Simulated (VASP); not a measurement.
Given:

```xyz
4
Lattice="3.5303 0.0000 0.0000 0.0000 3.5303 0.0000 0.0000 0.0000 3.5303" Properties=species:S:1:pos:R:3 pbc="T T T"
Ni     1.7652     0.0000     1.7652
Ni     0.0000     1.7652     1.7652
Ni     1.7652     1.7652     0.0000
Ge     0.0000     0.0000     0.0000
```

Level of theory: r2SCAN meta-GGA with spin-orbit coupling, VASP's PBE PAW potentials (set 64) (plane waves; VASP). Settings: 400 eV cut-off, 9×9×9 Γ-centred mesh, Gaussian smearing of 0.050 eV, potentials Ni Ge_d.

The job: Ni$_{3}$Ge (space group Pm-3m), 4 atoms, r2SCAN+SOC, static run from zero magnetic moments, plus bands along high-symmetry lines (six segments of 8 k-points), 400 eV, 9×9×9 Γ-centred mesh. Roughly how much core time does it take on a busy server core?…

About 5 core-minutes (one run on a shared machine, a rough figure). It had 35 irreducible k-points, 52 bands, up to 1624 plane-wave coefficients per band (both spinor components together) and 16 electronic steps.

The structure comes from a computed database's Ni3Ge entry (Pm-3m); how it stands against other phases isn't given here. The cell was held fixed in this run, with almost no residual pressure.
